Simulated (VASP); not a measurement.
All values below come from PBE GGA, VASP's PBE PAW potentials (set 64) (plane waves; VASP).

VASP ran on this input.

File KPOINTS:
```
k-points along high-symmetry lines
15
Line-mode
Reciprocal
  0.000000   0.000000   0.000000 ! GAMMA
  0.500000   0.000000   0.500000 ! X

  0.500000   0.000000   0.500000 ! X
  0.625000   0.250000   0.625000 ! U

  0.375000   0.375000   0.750000 ! K
  0.000000   0.000000   0.000000 ! GAMMA

  0.000000   0.000000   0.000000 ! GAMMA
  0.500000   0.500000   0.500000 ! L

  0.500000   0.500000   0.500000 ! L
  0.500000   0.250000   0.750000 ! W

  0.500000   0.250000   0.750000 ! W
  0.500000   0.000000   0.500000 ! X
```

INCAR:
```
# general
SYSTEM  = TiC
PREC    = Accurate
ENCUT   = 520
LREAL   = .FALSE.
LASPH   = .TRUE.
ICHARG  = 11

# electronic loop
EDIFF   = 1E-7
NELM    = 100
ALGO    = Normal
LMAXMIX = 4

# smearing
ISMEAR  = 0
SIGMA   = 0.05

# functional
GGA     = PE

# output
LWAVE   = .FALSE.
LCHARG  = .FALSE.
LORBIT  = 11
```

**POSCAR**
```
TiC
1
    0.0000000000     2.1671076671     2.1671076671
    2.1671076671     0.0000000000     2.1671076671
    2.1671076671     2.1671076671    -0.0000000000
Ti C
1 1
Direct
  0.0000000000   0.0000000000   0.0000000000
  0.5000000000   0.5000000000   0.5000000000
```

POTCAR, in this order: Ti_sv C (PBE.64 set). Program: vasp_std. Read from the step before: CHGCAR.

The run wrote:

### OUTCAR
```
 ion  position               nearest neighbor table
   1  0.000  0.000  0.000-   2 2.17   2 2.17   2 2.17   2 2.17   2 2.17   2 2.17
   2  0.500  0.500  0.500-   1 2.17   1 2.17   1 2.17   1 2.17   1 2.17   1 2.17
  LATTYP: Found a face centered cubic cell.
 ALAT       =     4.3342153342
 Subroutine PRICEL returns:
 Original cell was already a primitive cell.
 Subroutine GETGRP returns: Found 48 space group operations
The static configuration has the point symmetry O_h .
The dynamic configuration has the point symmetry O_h .
 Subroutine INISYM returns: Found 48 space group operations
   k-points           NKPTS =     90   k-points in BZ     NKDIM =     90   number of bands    NBANDS=     12
   number of dos      NEDOS =    301   number of ions     NIONS =      2
   total plane-waves  NPLWV =  13824
   dimension x,y,z NGX =    24 NGY =   24 NGZ =   24
   dimension x,y,z NGXF=    48 NGYF=   48 NGZF=   48
   ions per type =               1   1
   PREC   = accura    normal or accurate (medium, high low for compatibility)
   ISTART =      0    job   : 0-new  1-cont  2-samecut
   ICHARG =     11    charge: 1-file 2-atom 10-const
   ISPIN  =      1    spin polarized calculation?
   LNONCOLLINEAR =      F non collinear calculations
   LSORBIT =      F    spin-orbit coupling
   INIWAV =      1    electr: 0-lowe 1-rand  2-diag
   ENCUT  =  520.0 eV  38.22 Ry    6.18 a.u.   5.70  5.70  5.70*2*pi/ulx,y,z
...
```

OSZICAR:
```
       N       E                     dE             d eps       ncg     rms          rms(c)
DAV:   1     0.115978893057E+03    0.11598E+03   -0.86831E+03  2168   0.162E+03
DAV:   2    -0.788084711079E+01   -0.12386E+03   -0.11872E+03  2292   0.375E+02
DAV:   3    -0.156337712695E+02   -0.77529E+01   -0.73033E+01  3076   0.889E+01
DAV:   4    -0.158712114828E+02   -0.23744E+00   -0.23424E+00  2692   0.143E+01
DAV:   5    -0.158809392527E+02   -0.97278E-02   -0.97263E-02  3140   0.239E+00
DAV:   6    -0.158810642858E+02   -0.12503E-03   -0.12503E-03  2592   0.234E-01
DAV:   7    -0.158810667729E+02   -0.24870E-05   -0.24869E-05  3172   0.272E-02
DAV:   8    -0.158810667950E+02   -0.22175E-07   -0.22477E-07  2000   0.254E-03
   1 F= -.15881067E+02 E0= -.15880423E+02  d E =-.128789E-02
```

File OUTCAR:
```
 val. band max:        9.6817346233   @ k =   0.5000   0.0536   0.5536

 cond. band min:       9.7261426328   @ k =   0.5536   0.1071   0.5536



 k-point     1 :       0.0000    0.0000    0.0000
  band No.  band energies     occupation
      1     -47.2046      2.00000
      2     -23.2297      2.00000
      3     -23.2297      2.00000
      4     -23.2297      2.00000
      5      -2.9974      2.00000
      6      10.0827      0.00000
      7      10.0827      0.00000
      8      10.0827      0.00000
      9      11.0657      0.00000
     10      11.0657      0.00000
     11      11.0657      0.00000
     12      11.0985      0.00000

 k-point     2 :       0.0357    0.0000    0.0357
  band No.  band energies     occupation
      1     -47.2034      2.00000
      2     -23.2357      2.00000
      3     -23.2318      2.00000
      4     -23.2318      2.00000
      5      -2.9590      2.00000
      6       9.9647      0.00000
      7       9.9647      0.00000
      8      10.0457      0.00000
      9      10.1985      0.00000
     10      11.1100      0.00000
     11      11.2164      0.00000
     12      11.2164      0.00000

 k-point     3 :       0.0714    0.0000    0.0714
  band No.  band energies     occupation
      1     -47.1999      2.00000
      2     -23.2532      2.00000
      3     -23.2380      2.00000
      4     -23.2380      2.00000
      5      -2.8455      2.00000
      6       9.3248      2.00000
      7       9.7304      0.67206
      8       9.7304      0.67203
      9       9.9383      0.00000
     10      11.1439      0.00000
     11      11.5453      0.00000
     12      11.5453      0.00000

 k-point     4 :       0.1071    0.0000    0.1071
  band No.  band energies     occupation
      1     -47.1942      2.00000
      2     -23.2812      2.00000
      3     -23.2479      2.00000
      4     -23.2479      2.00000
      5      -2.6632      2.00000
      6       8.4875      2.00000
      7       9.4935      2.00000
...
```

The density is held fixed in this step, so its total energy and stress have no physical meaning. TiC is a metal here, as bands cross the Fermi level: the printed band maximum and minimum aren't the edges of a gap. The occupations rest on a Fermi level found from the points of the path alone, not from a regular mesh.

The compound is TiC in the rock salt structure. It was relaxed first.
